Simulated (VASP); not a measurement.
Calculation: PBE GGA, VASP's PBE PAW potentials (set 64) (plane waves; VASP).

VASP ran on this input.

**KPOINTS**
```
Automatic mesh
0
Gamma
8 8 1
0 0 0
```

### INCAR
```
# general
SYSTEM  = ZrC(100) slab
PREC    = Normal
ENCUT   = 450
LREAL   = .FALSE.
LASPH   = .TRUE.

# electronic loop
EDIFF   = 1E-5
NELM    = 100
NELMIN  = 4
ALGO    = Normal
LMAXMIX = 4

# smearing
ISMEAR  = 1
SIGMA   = 0.1

# functional
GGA     = PE

# ions
IBRION  = 2
NSW     = 50
ISIF    = 2
EDIFFG  = -0.03

# output
LWAVE   = .TRUE.
LCHARG  = .FALSE.

# other
LDIPOL  = .TRUE.
IDIPOL  = 3
DIPOL   = 0.5 0.5 0.5
```

### POSCAR
```
ZrC(100) slab
1.0
  3.3310883571   0.0000000000   0.0000000000
  0.0000000000   3.3310883571   0.0000000000
  0.0000000000   0.0000000000  24.4564322684
Zr C
4 4
direct
  0.0000000000   0.5000000000   0.3555330000
  0.5000000000   0.0000000000   0.4518440000
  0.0000000000   0.5000000000   0.5481560000
  0.5000000000   0.0000000000   0.6444670000
  0.0000000000   0.5000000000   0.4518440000
  0.5000000000   0.0000000000   0.3555330000
  0.0000000000   0.5000000000   0.6444670000
  0.5000000000   0.0000000000   0.5481560000
```

POTCAR, in this order: Zr_sv C (PBE.64 set). Program: vasp_std.

Output

OSZICAR:
```
       N       E                     dE             d eps       ncg     rms          rms(c)
DAV:   1     0.594303127807E+03    0.59430E+03   -0.30869E+04  1340   0.135E+03
DAV:   2    -0.263618819226E+02   -0.62067E+03   -0.60675E+03  1406   0.409E+02
DAV:   3    -0.862963444469E+02   -0.59934E+02   -0.58710E+02  1788   0.102E+02
DAV:   4    -0.917762509645E+02   -0.54799E+01   -0.54676E+01  1912   0.289E+01
DAV:   5    -0.921832292225E+02   -0.40698E+00   -0.40694E+00  1706   0.642E+00    0.396E+01
DAV:   6    -0.761841498359E+02    0.15999E+02   -0.11106E+02  1340   0.374E+01    0.151E+01
DAV:   7    -0.756937251816E+02    0.49042E+00   -0.10099E+01  1554   0.122E+01    0.804E+00
DAV:   8    -0.755848631410E+02    0.10886E+00   -0.14941E+00  1576   0.603E+00    0.201E+00
DAV:   9    -0.755165621548E+02    0.68301E-01   -0.39439E-01  1498   0.327E+00    0.827E-01
DAV:  10    -0.755156521106E+02    0.91004E-03   -0.98170E-02  1486   0.153E+00    0.502E-01
DAV:  11    -0.755099645640E+02    0.56875E-02   -0.13993E-02  1514   0.590E-01    0.215E-01
DAV:  12    -0.755078738731E+02    0.20907E-02   -0.10361E-02  1492   0.395E-01    0.142E-01
DAV:  13    -0.755085602427E+02   -0.68637E-03   -0.17395E-03  1612   0.192E-01    0.645E-02
DAV:  14    -0.755094730241E+02   -0.91278E-03   -0.12781E-03  1444   0.112E-01    0.311E-02
DAV:  15    -0.755104181276E+02   -0.94510E-03   -0.34175E-04  1258   0.670E-02    0.288E-02
DAV:  16    -0.755108154596E+02   -0.39733E-03   -0.11467E-04  1100   0.415E-02    0.113E-02
DAV:  17    -0.755110123736E+02   -0.19691E-03   -0.42928E-05   998   0.260E-02    0.505E-03
DAV:  18    -0.755110769721E+02   -0.64598E-04   -0.26737E-05   944   0.135E-02    0.512E-03
DAV:  19    -0.755111296775E+02   -0.52705E-04   -0.53222E-06   918   0.880E-03    0.199E-03
DAV:  20    -0.755111859718E+02   -0.56294E-04   -0.42574E-06   888   0.462E-03    0.149E-03
DAV:  21    -0.755112344916E+02   -0.48520E-04   -0.48669E-06   896   0.326E-03    0.843E-04
DAV:  22    -0.755112522845E+02   -0.17793E-04   -0.14982E-06   814   0.238E-03    0.542E-04
DAV:  23    -0.755112562666E+02   -0.39821E-05   -0.44999E-07   768   0.153E-03
   1 F= -.75511256E+02 E0= -.75509902E+02  d E =-.755113E+02
       N       E                     dE             d eps       ncg     rms          rms(c)
DAV:   1    -0.755571395287E+02   -0.45887E-01   -0.32641E+01  1140   0.357E+01    0.144E+00
DAV:   2    -0.756163607767E+02   -0.59221E-01   -0.83411E-01  1450   0.535E+00    0.890E-01
DAV:   3    -0.756150425528E+02    0.13182E-02   -0.35278E-02  1480   0.129E+00    0.446E-01
DAV:   4    -0.756149207668E+02    0.12179E-03   -0.65104E-03  1372   0.550E-01    0.971E-02
DAV:   5    -0.756148850881E+02    0.35679E-04   -0.12710E-03  1594   0.229E-01    0.543E-02
DAV:   6    -0.756149329955E+02   -0.47907E-04   -0.19248E-04  1472   0.669E-02    0.256E-02
DAV:   7    -0.756149860677E+02   -0.53072E-04   -0.53728E-05  1148   0.365E-02    0.917E-03
DAV:   8    -0.756150067730E+02   -0.20705E-04   -0.81941E-06   848   0.158E-02    0.488E-03
DAV:   9    -0.756150449500E+02   -0.38177E-04   -0.11363E-05   908   0.997E-03    0.322E-03
DAV:  10    -0.756150704887E+02   -0.25539E-04   -0.29382E-06   814   0.655E-03    0.132E-03
DAV:  11    -0.756150960256E+02   -0.25537E-04   -0.49961E-06   860   0.482E-03    0.106E-03
DAV:  12    -0.756151097219E+02   -0.13696E-04   -0.19792E-06   802   0.307E-03    0.663E-04
DAV:  13    -0.756151159321E+02   -0.62101E-05   -0.15648E-06   796   0.240E-03
   2 F= -.75615116E+02 E0= -.75615177E+02  d E =-.103860E+00
       N       E                     dE             d eps       ncg     rms          rms(c)
DAV:   1    -0.756162065915E+02   -0.10969E-02   -0.10114E+00  1140   0.657E+00    0.243E-01
DAV:   2    -0.756178744757E+02   -0.16679E-02   -0.23391E-02  1450   0.950E-01    0.177E-01
DAV:   3    -0.756178348825E+02    0.39593E-04   -0.10912E-03  1480   0.230E-01    0.911E-02
DAV:   4    -0.756178409720E+02   -0.60895E-05   -0.19968E-04  1350   0.895E-02    0.150E-02
DAV:   5    -0.756178381885E+02    0.27835E-05   -0.36609E-05  1066   0.356E-02
   3 F= -.75617838E+02 E0= -.75617771E+02  d E =-.106582E+00
       N       E                     dE             d eps       ncg     rms          rms(c)
DAV:   1    -0.756207636904E+02   -0.29227E-02   -0.79596E-01  1140   0.596E+00    0.193E-01
DAV:   2    -0.756218609714E+02   -0.10973E-02   -0.14004E-02  1286   0.788E-01    0.102E-01
DAV:   3    -0.756218096264E+02    0.51345E-04   -0.65142E-04  1670   0.161E-01    0.457E-02
DAV:   4    -0.756218082337E+02    0.13928E-05   -0.14754E-04  1290   0.884E-02    0.201E-02
DAV:   5    -0.756218132170E+02   -0.49834E-05   -0.19474E-05   920   0.274E-02
   4 F= -.75621813E+02 E0= -.75621714E+02  d E =-.397503E-02
       N       E                     dE             d eps       ncg     rms          rms(c)
DAV:   1    -0.756227322622E+02   -0.92403E-03   -0.26672E+00  1140   0.109E+01    0.360E-01
DAV:   2    -0.756265095330E+02   -0.37773E-02   -0.47620E-02  1274   0.145E+00    0.190E-01
DAV:   3    -0.756263200275E+02    0.18951E-03   -0.22668E-03  1692   0.303E-01    0.842E-02
DAV:   4    -0.756263056906E+02    0.14337E-04   -0.49754E-04  1372   0.160E-01    0.368E-02
DAV:   5    -0.756263199052E+02   -0.14215E-04   -0.75621E-05  1246   0.446E-02    0.141E-02
DAV:   6    -0.756263216708E+02   -0.17656E-05   -0.11367E-05   782   0.191E-02
   5 F= -.75626322E+02 E0= -.75626131E+02  d E =-.848348E-02
       N       E                     dE             d eps       ncg     rms          rms(c)
DAV:   1    -0.756089366459E+02    0.17383E-01   -0.10666E+01  1140   0.218E+01    0.752E-01
DAV:   2    -0.756242941579E+02   -0.15358E-01   -0.19482E-01  1266   0.292E+00    0.393E-01
DAV:   3    -0.756236102941E+02    0.68386E-03   -0.95358E-03  1708   0.608E-01    0.169E-01
DAV:   4    -0.756235146672E+02    0.95627E-04   -0.20618E-03  1386   0.324E-01    0.757E-02
DAV:   5    -0.756235618315E+02   -0.47164E-04   -0.30382E-04  1462   0.934E-02    0.304E-02
DAV:   6    -0.756235618860E+02   -0.54426E-07   -0.51865E-05  1110   0.344E-02
   6 F= -.75623562E+02 E0= -.75623269E+02  d E =-.572370E-02
       N       E                     dE             d eps       ncg     rms          rms(c)
DAV:   1    -0.756207463784E+02    0.28155E-02   -0.49414E+00  1140   0.148E+01    0.506E-01
DAV:   2    -0.756275508024E+02   -0.68044E-02   -0.86526E-02  1230   0.196E+00    0.281E-01
DAV:   3    -0.756272467123E+02    0.30409E-03   -0.40649E-03  1702   0.405E-01    0.131E-01
DAV:   4    -0.756272203003E+02    0.26412E-04   -0.88380E-04  1394   0.211E-01    0.480E-02
DAV:   5    -0.756272319514E+02   -0.11651E-04   -0.10339E-04  1152   0.626E-02    0.158E-02
DAV:   6    -0.756272302866E+02    0.16648E-05   -0.20627E-05   930   0.245E-02
   7 F= -.75627230E+02 E0= -.75626984E+02  d E =-.939210E-02
       N       E                     dE             d eps       ncg     rms          rms(c)
DAV:   1    -0.756286043739E+02   -0.13724E-02   -0.55675E-01  1140   0.374E+00    0.152E-01
DAV:   2    -0.756287645682E+02   -0.16019E-03   -0.54826E-03  1372   0.389E-01    0.823E-02
DAV:   3    -0.756286510325E+02    0.11354E-03   -0.59170E-04  1324   0.115E-01    0.262E-02
DAV:   4    -0.756286607166E+02   -0.96841E-05   -0.11756E-04  1146   0.496E-02    0.137E-02
DAV:   5    -0.756286609473E+02   -0.23062E-06   -0.54711E-06   798   0.182E-02
   8 F= -.75628661E+02 E0= -.75628520E+02  d E =-.143066E-02
```

OUTCAR:
```
------------------------ aborting loop because EDIFF is reached ----------------------------------------
  FORCE on cell =-STRESS in cart. coord.  units (eV):
  Direction    XX          YY          ZZ          XY          YZ          ZX
  --------------------------------------------------------------------------------------
  Total       -3.7102954     -3.7102954     -0.3133503      0.0000000      0.0000000      0.0000000
  in kB      -21.9055251    -21.9055251     -1.8500152      0.0000000      0.0000000      0.0000000
  external PRESSURE =     -15.2203551 kB  Pullay stress =       0.0000000 kB
  volume of cell :      271.37
      direct lattice vectors                 reciprocal lattice vectors
     3.331088357  0.000000000  0.000000000     0.300202184  0.000000000  0.000000000
     0.000000000  3.331088357  0.000000000     0.000000000  0.300202184  0.000000000
     0.000000000  0.000000000 24.456432268     0.000000000  0.000000000  0.040889038
 POSITION                                       TOTAL-FORCE (eV/Angst)
 -----------------------------------------------------------------------------------
      0.00000      1.66554      8.78654        -0.000000     -0.000000      0.017634
      1.66554      0.00000     11.06846        -0.000000     -0.000000      0.006517
      3.33109      1.66554     13.38797         0.000000      0.000000     -0.006517
      1.66554      0.00000     15.66989         0.000000     -0.000000     -0.017634
      0.00000      1.66554     11.04315        -0.000000     -0.000000     -0.027184
      1.66554      0.00000      8.70287        -0.000000     -0.000000      0.014409
      0.00000      1.66554     15.75356        -0.000000     -0.000000     -0.014409
      1.66554      0.00000     13.41328        -0.000000     -0.000000      0.027184
 -----------------------------------------------------------------------------------
    total drift:                                0.000000      0.000000      0.000000
  FREE ENERGIE OF THE ION-ELECTRON SYSTEM (eV)
  ---------------------------------------------------
  free  energy   TOTEN  =       -75.6286609473 eV

  energy  without entropy=      -75.6282388227  energy(sigma->0) =      -75.62852024

 reached required accuracy - stopping structural energy minimisation
```
(Selected blocks of OUTCAR.)

File CONTCAR:
```
ZrC(100) slab
   1.00000000000000
     3.3310883571000001    0.0000000000000000    0.0000000000000000
     0.0000000000000000    3.3310883571000001    0.0000000000000000
     0.0000000000000000    0.0000000000000000   24.4564322684000004
  Zr              C
     4     4
Direct
     0.0000000000000000    0.5000000000000000    0.3592732111234482
     0.5000000000000000    0.0000000000000000    0.4525788336094118
     1.0000000000000000    0.5000000000000000    0.5474211663905880
     0.5000000000000000    0.0000000000000000    0.6407267888765518
     0.0000000000000000    0.5000000000000000    0.4515436938966441
     0.5000000000000000    0.0000000000000000    0.3558520202993983
     0.0000000000000000    0.5000000000000000    0.6441479797006018
     0.5000000000000000    0.0000000000000000    0.5484563061033558
```

**OUTCAR**
```
 val. band max:        1.0899234038   @ k =   0.3750   0.3750   0.0000

 cond. band min:       1.2580251150   @ k =   0.1250   0.0000   0.0000


 Fermi energy:         1.2399279111

 k-point     1 :       0.0000    0.0000    0.0000
  band No.  band energies     occupation
      1     -46.9293      2.00000
      2     -46.9227      2.00000
      3     -46.8199      2.00000
      4     -46.7548      2.00000
      5     -25.3498      2.00000
      6     -25.2717      2.00000
      7     -24.9752      2.00000
      8     -24.8531      2.00000
      9     -24.8531      2.00000
     10     -24.7765      2.00000
     11     -24.7765      2.00000
     12     -24.6798      2.00000
     13     -24.6707      2.00000
     14     -24.6707      2.00000
     15     -24.5962      2.00000
     16     -24.5962      2.00000
     17      -9.6485      2.00000
     18      -8.9065      2.00000
     19      -8.5668      2.00000
     20      -8.3722      2.00000
     21      -1.5586      2.00000
     22      -1.2224      2.00000
     23      -0.3179      2.00000
     24      -0.2137      2.00000
     25       0.2489      2.00000
     26       0.3982      2.00000
     27       1.0362      2.01413
     28       1.0362      2.01413
     29       1.0715      2.03848
     30       1.0715      2.03848
     31       1.3897     -0.05550
     32       1.6788     -0.00000
     33       1.6788     -0.00000
     34       2.1748     -0.00000
     35       2.1944     -0.00000
     36       2.1944     -0.00000
     37       3.0815     -0.00000
     38       3.1494     -0.00000

 k-point     2 :       0.1250    0.0000    0.0000
  band No.  band energies     occupation
      1     -46.9223      2.00000
      2     -46.9169      2.00000
      3     -46.8147      2.00000
      4     -46.7539      2.00000
      5     -25.3287      2.00000
      6     -25.2819      2.00000
      7     -25.0424      2.00000
      8     -24.8983      2.00000
      9     -24.8350      2.00000
     10     -24.7961      2.00000
...
```

At this cut-off the stress carries a Pulay error, which pulls relaxed volumes low.

The cell is a thin slab with vacuum, built from ZrC (rock salt): (100) face.
